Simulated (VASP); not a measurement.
# MnGe (P2_13) in VASP: relaxation of volume and atoms at fixed shape with PBEsol

Aim: the relaxation of volume and atoms at fixed shape of MnGe with PBEsol.

All numbers are computed with VASP 6.6.1; they aren't measurements. Logs are shortened: lines on timing, memory, paths and dates and some standing lists are left out, and cuts for length are marked.

## 1. The cell of the first run

It takes space group P2_13 (No. 198, cubic). The conventional cell has a = 4.614 Å, b = 4.614 Å, c = 4.614 Å, α = 90.00°, β = 90.00°, γ = 90.00°. Within 3.1 Å of Mn (site symmetry 3) lie 7 Ge at 2.34 to 2.59 Å and 6 Mn at 2.83 Å. Within 3.1 Å of Ge (site symmetry 3) lie 7 Mn at 2.34 to 2.59 Å and 6 Ge at 2.86 Å.

## 2. Relaxation of volume and atoms at fixed shape, PBEsol, target pressure 5 GPa, at which the enthalpy is minimised

Contents of INCAR:

```
ALGO = Normal ; EDIFF = 1E-7
EDIFFG = -0.01 ; ENCUT = 600
GGA = PS ; IBRION = 2
ISIF = 8 ; ISMEAR = 0
LASPH = T ; LCHARG = F
LREAL = F ; LWAVE = F
NELM = 60 ; NSW = 60
PREC = Accurate ; PSTRESS = 50.0
SIGMA = 0.05
```

Contents of KPOINTS:

```
k-points
0
Gamma
  8 8 8
```

Contents of POSCAR:

```
MnGe
1.0
    4.6141065442      0.0000000000      0.0000000000
    0.0000000000      4.6141065442      0.0000000000
    0.0000000000      0.0000000000      4.6141065442
Mn Ge
4 4
Direct
    0.1361431115      0.1361431115      0.1361431115
    0.6361431115      0.3638568885      0.8638568885
    0.8638568885      0.6361431115      0.3638568885
    0.3638568885      0.8638568885      0.6361431115
    0.8435954578      0.8435954578      0.8435954578
    0.3435954578      0.6564045422      0.1564045422
    0.1564045422      0.3435954578      0.6564045422
    0.6564045422      0.1564045422      0.3435954578
```

Potentials or basis: VASP PAW PBE potentials, release 64 (Mn_pv, Ge_d).

Launch:

```
cat potpaw_PBE.64/Mn_pv/POTCAR potpaw_PBE.64/Ge_d/POTCAR > POTCAR
mpirun -np 1 vasp_std > vasp.out
```

OUTCAR:

```text
EDIFF = 1E-7
   EDIFFG = -0.01
   ENCUT = 600
   GGA = PS
   IBRION = 2
   ISIF = 8
   ISMEAR = 0
   LASPH = T
   LREAL = F
   NELM = 60
   NSW = 60
   PREC = Accurate
   PSTRESS = 50.0

 ion  position               nearest neighbor table
   1  0.136  0.136  0.136-   5 2.34   6 2.41   7 2.41   8 2.41   6 2.59   7 2.59   8 2.59   3 2.83
                             3 2.83   4 2.83   4 2.83   2 2.83   2 2.83
   2  0.636  0.364  0.864-   6 2.34   5 2.41   7 2.41   8 2.41   7 2.59   8 2.59   5 2.59   4 2.83
                             4 2.83   3 2.83   1 2.83   3 2.83   1 2.83
   3  0.864  0.636  0.364-   7 2.34   6 2.41   5 2.41   8 2.41   8 2.59   5 2.59   6 2.59   1 2.83
                             1 2.83   2 2.83   4 2.83   4 2.83   2 2.83
   4  0.364  0.864  0.636-   8 2.34   6 2.41   7 2.41   5 2.41   6 2.59   7 2.59   5 2.59   2 2.83
                             2 2.83   1 2.83   3 2.83   3 2.83   1 2.83
   5  0.844  0.844  0.844-   1 2.34   2 2.41   3 2.41   4 2.41   2 2.59   3 2.59   4 2.59   6 2.86
                             7 2.86   8 2.86   8 2.86   7 2.86   6 2.86
   6  0.344  0.656  0.156-   2 2.34   1 2.41   3 2.41   4 2.41   3 2.59   4 2.59   1 2.59   8 2.86
                             5 2.86   7 2.86   7 2.86   8 2.86   5 2.86
   7  0.156  0.344  0.656-   3 2.34   2 2.41   1 2.41   4 2.41   4 2.59   1 2.59   2 2.59   8 2.86
                             5 2.86   6 2.86   5 2.86   6 2.86   8 2.86
   8  0.656  0.156  0.344-   4 2.34   2 2.41   3 2.41   1 2.41   2 2.59   3 2.59   1 2.59   7 2.86
                             5 2.86   5 2.86   6 2.86   6 2.86   7 2.86

  LATTYP: Found a simple cubic cell.
 ALAT       =     4.6141065442

  Lattice vectors:

 A1 = (   4.6141065442,   0.0000000000,   0.0000000000)
 A2 = (   0.0000000000,   4.6141065442,   0.0000000000)
 A3 = (   0.0000000000,   0.0000000000,   4.6141065442)

Analysis of symmetry for initial positions (statically):
=====================================================================
 Subroutine PRICEL returns:
 Original cell was already a primitive cell.

 Routine SETGRP: Setting up the symmetry group for a
 simple cubic supercell.

 Subroutine GETGRP returns: Found 12 space group operations
 (whereof  3 operations were pure point group operations)
 out of a pool of 48 trial point group operations.

The static configuration has the point symmetry C_3 .
 The point group associated with its full space group is T   .

Analysis of symmetry for dynamics (positions and initial velocities):
=====================================================================
 Subroutine PRICEL returns:
 Original cell was already a primitive cell.

 Routine SETGRP: Setting up the symmetry group for a
 simple cubic supercell.

 Subroutine GETGRP returns: Found 12 space group operations
 (whereof  3 operations were pure point group operations)
 out of a pool of 48 trial point group operations.

The dynamic configuration has the point symmetry C_3 .
 The point group associated with its full space group is T   .

 Subroutine INISYM returns: Found 12 space group operations
 (whereof  3 operations are pure point group operations),
 and found     1 'primitive' translations

----------------------------------------------------------------------------------------

                                     Primitive cell

  volume of cell :      98.2342

  direct lattice vectors                    reciprocal lattice vectors
     4.614106544  0.000000000  0.000000000     0.216726682  0.000000000  0.000000000
     0.000000000  4.614106544  0.000000000     0.000000000  0.216726682  0.000000000
     0.000000000  0.000000000  4.614106544     0.000000000  0.000000000  0.216726682

  length of vectors
     4.614106544  4.614106544  4.614106544     0.216726682  0.216726682  0.216726682

  position of ions in fractional coordinates (direct lattice)
     0.136143111  0.136143111  0.136143111
     0.636143111  0.363856889  0.863856889
     0.863856889  0.636143111  0.363856889
     0.363856889  0.863856889  0.636143111
     0.843595458  0.843595458  0.843595458
     0.343595458  0.656404542  0.156404542
     0.156404542  0.343595458  0.656404542
     0.656404542  0.156404542  0.343595458

  ion indices of the primitive-cell ions
   primitive index   ion index
                 1           1
                 2           2
                 3           3
                 4           4
                 5           5
                 6           6
                 7           7
                 8           8

----------------------------------------------------------------------------------------

 KPOINTS: k-points

Automatic generation of k-mesh.
 Grid dimensions read from file:
 generate k-points for:    8    8    8

 Generating k-lattice:

  Cartesian coordinates                     Fractional coordinates (reciprocal lattice)
     0.027090835  0.000000000  0.000000000     0.125000000  0.000000000  0.000000000
     0.000000000  0.027090835  0.000000000     0.000000000  0.125000000  0.000000000
     0.000000000  0.000000000  0.027090835     0.000000000  0.000000000  0.125000000

  Length of vectors
     0.027090835  0.027090835  0.027090835

  Shift w.r.t. Gamma in fractional coordinates (k-lattice)
     0.000000000  0.000000000  0.000000000

 Subroutine IBZKPT returns following result:
 ===========================================

 Found     45 irreducible k-points:

 Following reciprocal coordinates:
            Coordinates               Weight
  0.000000  0.000000  0.000000      1.000000
  0.125000  0.000000  0.000000      6.000000
  0.250000  0.000000  0.000000      6.000000
  0.375000  0.000000  0.000000      6.000000
  0.500000  0.000000  0.000000      3.000000
  0.125000  0.125000  0.000000     12.000000
[... 16 lines left out ...]
  0.250000  0.125000  0.125000     24.000000
  0.375000  0.125000  0.125000     24.000000
 [... further k-points ...]
   k-points           NKPTS =     45   k-points in BZ     NKDIM =     45   number of bands    NBANDS=     64
   number of dos      NEDOS =    301   number of ions     NIONS =      8
   total plane-waves  NPLWV =  64000
   dimension x,y,z NGX =    40 NGY =   40 NGZ =   40
   dimension x,y,z NGXF=    80 NGYF=   80 NGZF=   80
   ions per type =               4   4
   NGX,Y,Z   is equivalent  to a cutoff of  14.41, 14.41, 14.41 a.u.
   NGXF,Y,Z  is equivalent  to a cutoff of  28.82, 28.82, 28.82 a.u.
 SYSTEM =  unknown system
   PREC   = accura    normal or accurate (medium, high low for compatibility)
   ISTART =      0    job   : 0-new  1-cont  2-samecut
   ICHARG =      2    charge: 1-file 2-atom 10-const
   ISPIN  =      1    spin polarized calculation?
   LNONCOLLINEAR =      F non collinear calculations
   LSORBIT =      F    spin-orbit coupling
   LASPH  =      T    aspherical Exc in radial PAW
   ENCUT  =  600.0 eV  44.10 Ry    6.64 a.u.   9.22  9.22  9.22*2*pi/ulx,y,z
   NELM   =     60;   NELMIN=  2; NELMDL= -5     # of ELM steps
   EDIFF  = 0.1E-06   stopping-criterion for ELM
   LREAL  =      F    real-space projection
   EDIFFG = -.1E-01   stopping-criterion for IOM
   NSW    =     60    number of steps for IOM
   IBRION =      2    ionic relax: 0-MD 1-quasi-New 2-CG
   NFREE  =      1    steps in history (QN), initial steepest desc. (CG)
   ISIF   =      8    stress and relaxation
   ISYM   =      2    0-nonsym 1-usesym 2-fastsym
   POTIM  = 0.5000    time-step for ionic-motion
   TEBEG  =    0.0;   TEEND  =   0.0 temperature during run
   PSTRESS=   50.0 pullay stress
   NELECT =     108.0000    total number of electrons
   NUPDOWN=      -1.0000    fix difference up-down
   EMIN   =  10.00;   EMAX   =-10.00  energy-range for DOS
   EFERMI =   0.00;   METHOD = LEGACY
   ISMEAR =     0;   SIGMA  =   0.05  broadening in eV -4-tet -1-fermi 0-gaus
   EFERMI_NEDOS =   21; number of points for ismear=-14 and -15
   IALGO  =     38    algorithm
   IMIX   =      4    mixing-type and parameters
     AMIX     =   0.40;   BMIX     =  1.00
     AMIX_MAG =   1.60;   BMIX_MAG =  1.00
  volume/ion in A,a.u.               =      12.28        82.86
  Fermi-wavevector in a.u.,A,eV,Ry     =   1.689644  3.192964 38.843216  2.854896
  Thomas-Fermi vector in A             =   2.771733
   LORBIT       =      0    0 simple, 1 ext, 2 COOP (PROOUT), +10 PAW based schemes
   GGA     = PS    functional components
   LHFCALC =     F    Hartree Fock is set to
   AEXX    =    0.0000 exact exchange contribution
   IVDW    =     0    specifies the selected vdW correction
   LEPSILON=     F    determine dielectric tensor
   LRPA    =     F    only Hartree local field effects (RPA)
 conjugate gradient relaxation of ions
 non-spin polarized calculation
 Gauss-broadening in eV      SIGMA  =   0.05
  energy-cutoff  :      600.00
  volume of cell :       98.23
 maximum number of plane-waves:      3328
 NGX is ok and might be reduce to    40
   NGX = 19   NGY = 19   NGZ = 19

--------------------------------------- Ionic step        1  -------------------------------------------

 number of electron     107.9999953 magnetization

 Free energy of the ion-electron system (eV)
  ---------------------------------------------------
  ext. energy  EPLUGINS =         0.00000000
  ---------------------------------------------------
  free energy    TOTEN  =       -59.60074256 eV

  energy without entropy =      -59.58713111  energy(sigma->0) =      -59.59393684

------------------------ aborting loop because EDIFF is reached ----------------------------------------

  FORCE on cell =-STRESS in cart. coord.  units (eV):
  Direction    XX          YY          ZZ          XY          YZ          ZX
  --------------------------------------------------------------------------------------
  -------------------------------------------------------------------------------------
  Total        0.1891140      0.1891140      0.1891140      0.0000000      0.0000000      0.0000000
  in kB        3.0844057      3.0844057      3.0844057      0.0000000      0.0000000      0.0000000
  external PRESSURE =     -46.9155943 kB  Pullay stress =      50.0000000 kB
[... 205 lines left out ...]
  enthalpy is  TOTEN    =       -56.5674269758 eV   P V=        2.9981997847

--------------------------------------- Ionic step        6  -------------------------------------------

 number of electron     107.9999895 magnetization

 Free energy of the ion-electron system (eV)
  ---------------------------------------------------
  ext. energy  EPLUGINS =         0.00000000
  ---------------------------------------------------
  free energy    TOTEN  =       -59.56464642 eV

  energy without entropy =      -59.55150482  energy(sigma->0) =      -59.55807562

 E-fermi :  10.3929     XC(G=0): -13.6870

 val. band max:       10.3879486247   @ k =   0.2500   0.0000   0.0000
 cond. band min:      10.3959999111   @ k =   0.3750   0.2500   0.2500
 fundamental gap:      0.0080512865
 Fermi energy:        10.3929315188

 k-point     1 :       0.0000    0.0000    0.0000
  band No.  band energies     occupation
      1     -37.2498      2.00000
      2     -37.2498      2.00000
      3     -37.2498      2.00000
      4     -37.2255      2.00000
      5     -37.2255      2.00000
      6     -37.2255      2.00000
[... 1597 lines left out ...]
     63      13.9960      0.00000
     64      14.3877      0.00000

 [... further k-points ...]

------------------------ aborting loop because EDIFF is reached ----------------------------------------

  FORCE on cell =-STRESS in cart. coord.  units (eV):
  Direction    XX          YY          ZZ          XY          YZ          ZX
  --------------------------------------------------------------------------------------
  -------------------------------------------------------------------------------------
  Total        3.0353510      3.0353510      3.0353510      0.0000000      0.0000000      0.0000000
  in kB       50.6400427     50.6400427     50.6400427      0.0000000      0.0000000      0.0000000
  external PRESSURE =       0.6400427 kB  Pullay stress =      50.0000000 kB
[... 23 lines left out ...]
  FREE ENERGIE OF THE ION-ELECTRON SYSTEM (eV)
  ---------------------------------------------------
  free  energy   TOTEN  =       -59.5646464224 eV

  energy  without entropy=      -59.5515048184  energy(sigma->0) =      -59.55807562

  enthalpy is  TOTEN    =       -56.5676594051 eV   P V=        2.9969870173

 reached required accuracy - stopping structural energy minimisation
```

Wall time 26 min (1 thread of Intel Xeon Platinum 8259CL at 2.50GHz (Skylake/Cascade Lake), shared host); peak memory 0.42 GiB.

Results:

| Quantity | Value |
| --- | --- |
| Free energy | -59.5646 eV |
| Relaxed volume | 12.00 Å³/atom |
| Relaxed cell | a = 4.579 Å, b = 4.579 Å, c = 4.579 Å, α = 90.00°, β = 90.00°, γ = 90.00° |
| Space group after relaxing (to 0.1 Å) | P2_13 (No. 198) |
| Energy change on relaxing (the run minimises the enthalpy) | +4.5 meV/atom |
| Ionic steps | 6 |
| Pressure after relaxing | 5.1 GPa |
| Largest force after relaxing | 0.009 eV/Å |
| Band gap on the k mesh | zero (bands 54 and 55 overlap by 0.37 eV) |

Forces in eV/Å, atoms in the order of the input:
```
Mn  -0.002 -0.002 -0.002
Mn  -0.002  0.002  0.002
Mn   0.002 -0.002  0.002
Mn   0.002  0.002 -0.002
Ge   0.005  0.005  0.005
Ge   0.005 -0.005 -0.005
Ge  -0.005  0.005 -0.005
Ge  -0.005 -0.005  0.005
```

Step by step:
```
step  energy change (eV)  largest force (eV/Å)  pressure (GPa)  volume (Å³)
   1              0.0000                0.0096            0.31        98.23
   2              0.1939                0.2354           12.67        93.21
   3              0.0334                0.0968            4.95        96.17
   4              0.0347                0.0986            5.06        96.13
   5              0.0351                0.0398            5.05        96.07
   6              0.0361                0.0086            5.06        96.03
```

Final structure:
```xyz
8
Lattice="4.5794 0.0000 0.0000 0.0000 4.5794 0.0000 0.0000 0.0000 4.5794" Properties=species:S:1:pos:R:3 pbc="T T T"
Mn    0.6278    0.6278    0.6278
Mn    2.9175    1.6619    3.9516
Mn    3.9516    2.9175    1.6619
Mn    1.6619    3.9516    2.9175
Ge    3.8639    3.8639    3.8639
Ge    1.5742    3.0052    0.7155
Ge    0.7155    1.5742    3.0052
Ge    3.0052    0.7155    1.5742
```

Caveat: the cell is relaxed towards a set pressure, so the run minimises the enthalpy, not the energy; the PAW data sets were made with another functional, which shifts forces and pressure a little; the run has no spin polarisation. Spin polarisation is off, so any magnetic state and its effect on volume and gap are missing.
